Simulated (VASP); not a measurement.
Input for VASP

### KPOINTS
```
Automatic mesh
0
Gamma
10 10 10
0 0 0
```

### INCAR
```
SYSTEM = ZrN
PREC = Accurate
ENCUT = 520
EDIFF = 1E-6
NELM = 100
ALGO = Normal
LREAL = .FALSE.
LASPH = .TRUE.
ISMEAR = 1
SIGMA = 0.1
GGA = PE
LMAXMIX = 4
LWAVE = .FALSE.
LCHARG = .FALSE.
ISIF = 2
IBRION = 2
NSW = 2
EDIFFG = -0.01
```

**POSCAR**
```
ZrN
1
    0.0000000000     2.3358000000     2.3358000000
    2.3358000000     0.0000000000     2.3358000000
    2.3358000000     2.3358000000     0.0000000000
Zr N
1 1
Direct
 -0.0149841596   0.0149841596   0.0363901019
  0.5000000000   0.5000000000   0.5000000000
```

POTCAR, in this order: Zr_sv N (PBE.64 set). Program: vasp_std.

The resulting files:

**standard output**
```
 POSCAR found type information on POSCAR ZrN
 POSCAR found :  2 types and       2 ions
 Reading from existing POTCAR
 Reading from existing POTCAR
 LDA part: xc-table for (Slater+PW92), standard interpolation
 POSCAR, INCAR and KPOINTS ok, starting setup
 WAVECAR not read
 entering main loop
       N       E                     dE             d eps       ncg     rms          rms(c)
DAV:   1     0.121951803564E+03    0.12195E+03   -0.92825E+03  6776   0.139E+03
DAV:   2    -0.164430941578E+02   -0.13839E+03   -0.13206E+03  7872   0.368E+02
DAV:   3    -0.234592838318E+02   -0.70162E+01   -0.69127E+01  9968   0.768E+01
DAV:   4    -0.237526255552E+02   -0.29334E+00   -0.29311E+00  8988   0.145E+01
DAV:   5    -0.237571184214E+02   -0.44929E-02   -0.44923E-02  9508   0.174E+00    0.201E+01
DAV:   6    -0.203884783200E+02    0.33686E+01   -0.18561E+01  8224   0.334E+01    0.833E+00
DAV:   7    -0.202824813204E+02    0.10600E+00   -0.12593E+00  8856   0.898E+00    0.569E+00
DAV:   8    -0.202632350421E+02    0.19246E-01   -0.24229E-01  7980   0.447E+00    0.105E+00
DAV:   9    -0.202563642998E+02    0.68707E-02   -0.62584E-02  9000   0.165E+00    0.455E-01
DAV:  10    -0.202559576852E+02    0.40661E-03   -0.47862E-03  7832   0.761E-01    0.204E-01
DAV:  11    -0.202559383160E+02    0.19369E-04   -0.35842E-04  7884   0.214E-01    0.309E-02
DAV:  12    -0.202559351140E+02    0.32021E-05   -0.85834E-06  9452   0.296E-02    0.776E-03
DAV:  13    -0.202559351479E+02   -0.33963E-07   -0.65195E-07  4772   0.797E-03
   1 F= -.20255935E+02 E0= -.20255908E+02  d E =-.202559E+02
 bond charge predicted
       N       E                     dE             d eps       ncg     rms          rms(c)
DAV:   1    -0.202927903038E+02   -0.36855E-01   -0.19995E+01  6768   0.531E+01    0.596E-01
DAV:   2    -0.203229951043E+02   -0.30205E-01   -0.34333E-01  8544   0.677E+00    0.356E-01
DAV:   3    -0.203216707754E+02    0.13243E-02   -0.61101E-03  9456   0.715E-01    0.183E-01
DAV:   4    -0.203215286876E+02    0.14209E-03   -0.13241E-03  8796   0.313E-01    0.621E-02
DAV:   5    -0.203215466009E+02   -0.17913E-04   -0.10093E-04  7736   0.875E-02    0.367E-02
DAV:   6    -0.203215494820E+02   -0.28811E-05   -0.94345E-06  9868   0.362E-02    0.411E-03
DAV:   7    -0.203215495042E+02   -0.22196E-07   -0.73277E-07  4788   0.789E-03
   2 F= -.20321550E+02 E0= -.20321319E+02  d E =-.656144E-01
 trial-energy change:   -0.065614  1 .order   -0.065874   -0.110371   -0.021377
```

OUTCAR:
```
------------------------ aborting loop because EDIFF is reached ----------------------------------------
  FORCE on cell =-STRESS in cart. coord.  units (eV):
  Direction    XX          YY          ZZ          XY          YZ          ZX
  --------------------------------------------------------------------------------------
  Total       -1.7218275     -1.7302230     -1.7329151     -0.0046032      0.0000000      0.0000000
  in kB     -108.2338892   -108.7616300   -108.9308568     -0.2893586      0.0000000      0.0000000
  external PRESSURE =    -108.6421254 kB  Pullay stress =       0.0000000 kB
  volume of cell :       25.49
      direct lattice vectors                 reciprocal lattice vectors
     0.000000000  2.335800000  2.335800000    -0.214059423  0.214059423  0.214059423
     2.335800000  0.000000000  2.335800000     0.214059423 -0.214059423  0.214059423
     2.335800000  2.335800000  0.000000000     0.214059423  0.214059423 -0.214059423
  FREE ENERGIE OF THE ION-ELECTRON SYSTEM (eV)
  ---------------------------------------------------
  free  energy   TOTEN  =       -20.3215495042 eV

  energy  without entropy=      -20.3208582041  energy(sigma->0) =      -20.32131907
```
(Selected blocks of OUTCAR.)

### Question
Read input and log: which fault does this run have?
A) one atom is typed twice, on or next to the same site
B) NSW is too small for the relaxation to finish
C) the lattice was typed in bohr, and VASP reads ångström
D) EDIFF is too loose for the force threshold

### Answer
B, NSW is too small for the relaxation to finish. Convergence was not reached. Against the sound run, the energy per atom (σ→0) increases by 0.001 eV/atom; the pressure goes up by 0.07 GPa.

To mend it, set NSW = 40.

The mended run (PBE GGA, plane waves, VASP's PBE PAW potentials (set 64)) converges, and its OSZICAR ends with
```
   4 F= -.20324293E+02 E0= -.20323991E+02  d E =-.683579E-01
```

The compound is ZrN in the rock salt structure. In the starting cell atoms are displaced from their ideal sites. The electron count is odd and the run is not spin-polarised, which forces a metal.
